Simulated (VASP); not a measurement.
Given:

```
Mg2Si
1.0
    0.00000     3.17997     3.17997
    3.17997     0.00000     3.17997
    3.17997     3.17997     0.00000
Mg Si
2 1
Direct
  0.25000   0.25000   0.25000
  0.75786   0.74214   0.75786
  0.00000   0.00000   0.00000
```

Level of theory: PBE GGA, VASP's PBE PAW potentials (set 64) (plane waves; VASP). Numerical set-up: 480 eV cut-off, 6×6×6 Γ-centred mesh, Gaussian smearing of 0.050 eV, potentials Mg Si.

What does the run give for the energy per atom (σ→0), largest force, band gap (on the k-mesh) with the smallest direct gap where there is one?

| Item | Result |
|---|---|
| band gap (on the k-mesh) | 0.15 eV |
| smallest direct gap (on the k-mesh) | 1.80 eV |
| energy per atom (σ→0) | -2.963 eV/atom |
| largest force | 0.208 eV/Å |

The absolute energy has meaning only against runs of the same code, potentials and settings.

The compound is Mg2Si in the antifluorite structure. This cell was strained or had an atom moved on purpose.
